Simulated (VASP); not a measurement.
# PtI4 (P-1) in VASP: further runs, part 2 of 2

VASP 6.6.1.

## Step 3: Single point, r2SCAN

This run uses another cell than the first one, of 43.07 Å³/atom, 1.246 times its volume.

Input file POSCAR:

```
PtI4
1.0
    5.9368315900      0.0478884300      0.3324227100
    0.0478884300      5.9787061400      0.1165777300
    0.3324227100      0.1165777300      6.0886411100
Pt I
1 4
Direct
    0.0020530000      0.0040810000      0.9956820000
    0.2449430000      0.2378630000      0.2724230000
    0.7610070000      0.7192090000      0.2537260000
    0.2668000000      0.7639010000      0.7247710000
    0.7651170000      0.2397130000      0.7557250000
```

Input file INCAR.step1:

```
SYSTEM = PtI4
ALGO = Normal ; EDIFF = 1E-4
ENCUT = 520 ; GGA = PE
ISMEAR = 1 ; LASPH = .True.
LCHARG = .False. ; LREAL = .False.
LWAVE = .True. ; NBANDS = 27
NELM = 100 ; PREC = Accurate
SIGMA = 0.0121
```

Input file INCAR.step2:

```
SYSTEM = PtI4
ALGO = Normal ; EDIFF = 1E-6
ENCUT = 520 ; ISIF = 2
ISMEAR = 1 ; ISTART = 1
LASPH = .True. ; LCHARG = .False.
LMIXTAU = .True. ; LREAL = .False.
LWAVE = .False. ; METAGGA = R2SCAN
NBANDS = 27 ; NELM = 100
PREC = Accurate ; SIGMA = 0.0121
```

Input file KPOINTS:

```
Automatic mesh
0
Gamma
  3 3 3
  0.5 0.5 0
```

Potentials or basis: VASP PAW PBE potentials, release 64 (Pt, I).

On the command line:

```sh
> cat potpaw_PBE.64/Pt/POTCAR potpaw_PBE.64/I/POTCAR > POTCAR
> cp INCAR.step1 INCAR
> mpirun -np 1 vasp_std > vasp.out
> cp INCAR.step2 INCAR
> mpirun -np 1 vasp_std > vasp.out
```

OUTCAR:

```text
SYSTEM = PtI4
   EDIFF = 1E-6
   ENCUT = 520
   ISIF = 2
   ISMEAR = 1
   ISTART = 1
   LASPH = .True.
   LREAL = .False.
   METAGGA = R2SCAN
   NELM = 100
   PREC = Accurate

 ion  position               nearest neighbor table
   1  0.002  0.004  0.996-   5 2.52   4 2.61   3 2.61   2 2.77
   2  0.245  0.238  0.272-   1 2.77
   3  0.761  0.719  0.254-   1 2.61
   4  0.267  0.764  0.725-   1 2.61
   5  0.765  0.240  0.756-   1 2.52

  LATTYP: Found a triclinic cell.
 ALAT       =    13.6356041856
[... 614 lines left out ...]
  --------------------------------------------------------------------------------------
  -------------------------------------------------------------------------------------
  Total       -2.6474080     -2.8160521     -2.6607328     -0.9852823     -1.1303995     -0.3978372
  in kB      -19.6952816    -20.9499022    -19.7944110     -7.3299663     -8.4095600     -2.9596930
  external PRESSURE =     -20.1465316 kB  Pullay stress =       0.0000000 kB

 VOLUME and BASIS-vectors are now :
 -----------------------------------------------------------------------------
  energy-cutoff  :      520.00
  volume of cell :      215.36
      direct lattice vectors                 reciprocal lattice vectors
     5.936831590  0.047888430  0.332422710     0.168964764 -0.001173941 -0.009202525
     0.047888430  5.978706140  0.116577730    -0.001173941  0.167330894 -0.003139750
     0.332422710  0.116577730  6.088641110    -0.009202525 -0.003139750  0.164802808

 POSITION                                       TOTAL-FORCE (eV/Angst)
 -----------------------------------------------------------------------------------
      0.34337      0.14057      6.06351         0.635110     -0.196518      0.675874
      1.55614      1.46560      1.76784        -0.516099     -0.493834     -0.769689
      4.63676      4.36596      1.88167         0.109619      0.337524     -0.030320
      1.86146      4.66441      4.59061        -0.214682      0.258982      0.243172
      4.80507      1.55791      4.88363        -0.013948      0.093845     -0.119038
 -----------------------------------------------------------------------------------
    total drift:                               -0.000349     -0.000325     -0.000558

  FREE ENERGIE OF THE ION-ELECTRON SYSTEM (eV)
  ---------------------------------------------------
  free  energy   TOTEN  =      -148.6388955814 eV

  energy  without entropy=     -148.6386059869  energy(sigma->0) =     -148.63879905
```

OUTCAR.step1:

```text
SYSTEM = PtI4
   EDIFF = 1E-4
   ENCUT = 520
   GGA = PE
   ISMEAR = 1
   LASPH = .True.
   LREAL = .False.
   NELM = 100
[... 644 lines left out ...]
      4.63676      4.36596      1.88167         0.008737      0.211676      0.083087
      1.86146      4.66441      4.59061        -0.070632      0.186626      0.090110
      4.80507      1.55791      4.88363        -0.136190      0.214119     -0.237471
 -----------------------------------------------------------------------------------
    total drift:                               -0.000368      0.000021     -0.000446

  FREE ENERGIE OF THE ION-ELECTRON SYSTEM (eV)
  ---------------------------------------------------
  free  energy   TOTEN  =       -11.1147340513 eV

  energy  without entropy=      -11.1145374852  energy(sigma->0) =      -11.11466853
```

OSZICAR.step1:

```text
N       E                     dE             d eps       ncg     rms          rms(c)
DAV:   1     0.220223555291E+03    0.22022E+03   -0.14505E+04   756   0.113E+03
DAV:   2     0.418168191880E+01   -0.21604E+03   -0.20989E+03   977   0.192E+02
DAV:   3    -0.116640805713E+02   -0.15846E+02   -0.15733E+02   930   0.566E+01
DAV:   4    -0.120018527283E+02   -0.33777E+00   -0.33764E+00  1037   0.909E+00
DAV:   5    -0.120060897361E+02   -0.42370E-02   -0.42368E-02   958   0.109E+00    0.116E+01
DAV:   6    -0.119194328760E+02    0.86657E-01   -0.68627E+00   815   0.219E+01    0.116E+01
DAV:   7    -0.111391159056E+02    0.78032E+00   -0.23498E+00   800   0.119E+01    0.494E+00
DAV:   8    -0.111402305411E+02   -0.11146E-02   -0.48650E-01   828   0.390E+00    0.175E+00
DAV:   9    -0.111155909721E+02    0.24640E-01   -0.88124E-02   836   0.215E+00    0.941E-01
DAV:  10    -0.111153344002E+02    0.25657E-03   -0.76251E-03   965   0.415E-01    0.702E-01
DAV:  11    -0.111151101914E+02    0.22421E-03   -0.38301E-04   761   0.977E-02    0.380E-01
DAV:  12    -0.111147341799E+02    0.37601E-03   -0.11424E-03   871   0.226E-01    0.685E-02
DAV:  13    -0.111147340513E+02    0.12856E-06   -0.20426E-04   524   0.713E-02
   1 F= -.11114734E+02 E0= -.11114669E+02  d E =-.196566E-03
```

Wall time 3.7 min (1 thread of Intel Xeon Platinum 8559C (Emerald Rapids), shared host); peak memory 0.38 GiB.

What came out:

```yaml
Free_energy: -148.6389 eV
Pressure: -2.0 GPa
Largest_force: 1.050 eV/Å
Band_gap_on_the_k_mesh: none (metal or under the smearing width)
```

Forces in eV/Å, atoms in the order of the input:
```
Pt   0.635 -0.197  0.676
I   -0.516 -0.494 -0.770
I    0.110  0.338 -0.030
I   -0.215  0.259  0.243
I   -0.014  0.094 -0.119
```

Stress tensor (GPa, compression positive):
```
-1.97 -0.73 -0.30
-0.73 -2.09 -0.84
-0.30 -0.84 -1.98
```

Caveat: the PAW data sets were made with another functional, which shifts forces and pressure a little.
